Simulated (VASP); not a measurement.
Calculation: PBE GGA, VASP's PBE PAW potentials (set 64) (plane waves; VASP).

Input for VASP

KPOINTS:
```
kpoints
0
gamma
12 12 6
```

File POSCAR:
```
Lu
1
    1.7794926757    -3.0558217203     0.0000000000
    1.7338529756     3.0294716279     0.0000000000
    0.0000000000     0.0000000000     5.4844236884
Lu
2
Direct
  0.3333330000   0.6666670000   0.2500000000
  0.6666670000   0.3333330000   0.7500000000
```

INCAR:
```
# general
SYSTEM  = Lu
PREC    = Accurate
ENCUT   = 480
LREAL   = .FALSE.
LASPH   = .TRUE.

# electronic loop
EDIFF   = 1E-7
NELM    = 100
ALGO    = Normal
LMAXMIX = 6

# smearing
ISMEAR  = 1
SIGMA   = 0.1

# functional
GGA     = PE

# ions
ISIF    = 2

# output
LWAVE   = .FALSE.
LCHARG  = .FALSE.
```

POTCAR, in this order: Lu_3 (PBE.64 set). Program: vasp_std.

What VASP printed:

File OUTCAR:
```
 ion  position               nearest neighbor table
   1  0.333  0.667  0.250-   2 3.40   2 3.40   2 3.41   2 3.41   2 3.42   2 3.42
   2  0.667  0.333  0.750-   1 3.40   1 3.40   1 3.41   1 3.41   1 3.42   1 3.42
  LATTYP: Found a simple monoclinic cell.
 ALAT       =     3.4905507424
 B/A-ratio  =     1.5712201578
 C/A-ratio  =     1.0065587702
 COS(beta)  =    -0.4902045382
 Subroutine PRICEL returns:
 Original cell was already a primitive cell.
 Subroutine GETGRP returns: Found  4 space group operations
The static configuration has the point symmetry S_2 .
 The point group associated with its full space group is C_2h.
The dynamic configuration has the point symmetry S_2 .
 Subroutine INISYM returns: Found  4 space group operations
 Subroutine IBZKPT returns following result:
 Found    296 irreducible k-points:

 Following reciprocal coordinates:
            Coordinates               Weight
  0.000000  0.000000  0.000000      1.000000
  0.083333  0.000000  0.000000      2.000000
  0.166667  0.000000  0.000000      2.000000
  0.250000 -0.000000  0.000000      2.000000
  0.333333  0.000000  0.000000      2.000000
  0.416667  0.000000  0.000000      2.000000
  0.500000 -0.000000  0.000000      1.000000
  0.000000  0.083333  0.000000      2.000000
  0.083333  0.083333  0.000000      2.000000
  0.166667  0.083333  0.000000      2.000000
  0.250000  0.083333  0.000000      2.000000
  0.333333  0.083333  0.000000      2.000000
  0.416667  0.083333  0.000000      2.000000
  0.500000  0.083333  0.000000      2.000000
 -0.416667  0.083333  0.000000      2.000000
 -0.333333  0.083333  0.000000      2.000000
 -0.250000  0.083333  0.000000      2.000000
 -0.166667  0.083333  0.000000      2.000000
 -0.083333  0.083333  0.000000      2.000000
  0.000000  0.166667  0.000000      2.000000
...
```

### OSZICAR
```
       N       E                     dE             d eps       ncg     rms          rms(c)
DAV:   1     0.420003618970E+02    0.42000E+02   -0.84881E+03 13926   0.143E+03
DAV:   2    -0.664661542222E+01   -0.48647E+02   -0.47458E+02 13123   0.696E+02
DAV:   3    -0.880467187917E+01   -0.21581E+01   -0.20420E+01 13638   0.616E+01
DAV:   4    -0.890689958277E+01   -0.10223E+00   -0.97406E-01 14148   0.995E+00
DAV:   5    -0.891086789535E+01   -0.39683E-02   -0.39510E-02 13030   0.184E+00    0.252E+01
DAV:   6    -0.889943284797E+01    0.11435E-01   -0.34705E-02 12910   0.425E+00    0.150E+01
DAV:   7    -0.890672170018E+01   -0.72889E-02   -0.64515E-02 12373   0.562E+00    0.378E-01
DAV:   8    -0.890659301032E+01    0.12869E-03   -0.44505E-03 12705   0.947E-01    0.104E-01
DAV:   9    -0.890660322099E+01   -0.10211E-04   -0.20864E-04 13342   0.235E-01    0.298E-02
DAV:  10    -0.890659855735E+01    0.46636E-05   -0.22265E-05 13348   0.753E-02    0.330E-02
DAV:  11    -0.890659906932E+01   -0.51196E-06   -0.15132E-06 12833   0.171E-02    0.260E-03
DAV:  12    -0.890659924482E+01   -0.17551E-06   -0.52086E-08  7448   0.597E-03    0.115E-03
DAV:  13    -0.890659924350E+01    0.13179E-08   -0.23245E-08  6698   0.919E-03
   1 F= -.89065992E+01 E0= -.89068840E+01  d E =0.854220E-03
```

**OUTCAR**
```
------------------------ aborting loop because EDIFF is reached ----------------------------------------
  FORCE on cell =-STRESS in cart. coord.  units (eV):
  Direction    XX          YY          ZZ          XY          YZ          ZX
  --------------------------------------------------------------------------------------
  Total        0.0488522      0.0518477     -0.0215378      0.1983809      0.0000000      0.0000000
  in kB        1.3351065      1.4169724     -0.5886160      5.4216507      0.0000000      0.0000000
  external PRESSURE =       0.7211543 kB  Pullay stress =       0.0000000 kB
  volume of cell :       58.62
      direct lattice vectors                 reciprocal lattice vectors
     1.779492676 -3.055821720  0.000000000     0.283412445 -0.162205022  0.000000000
     1.733852976  3.029471628  0.000000000     0.285877543  0.166474697  0.000000000
     0.000000000  0.000000000  5.484423688     0.000000000  0.000000000  0.182334564
 POSITION                                       TOTAL-FORCE (eV/Angst)
 -----------------------------------------------------------------------------------
      1.74907      1.00104      1.37111        -0.021197     -0.000167      0.000000
      1.76428     -1.02739      4.11332         0.021197      0.000167      0.000000
 -----------------------------------------------------------------------------------
    total drift:                                0.000000      0.000000      0.000000
  FREE ENERGIE OF THE ION-ELECTRON SYSTEM (eV)
  ---------------------------------------------------
  free  energy   TOTEN  =        -8.9065992435 eV

  energy  without entropy=       -8.9074534631  energy(sigma->0) =       -8.90688398
```
(Selected blocks of OUTCAR.)

The compound is Lu in the hcp structure. This cell was strained or had an atom moved on purpose.
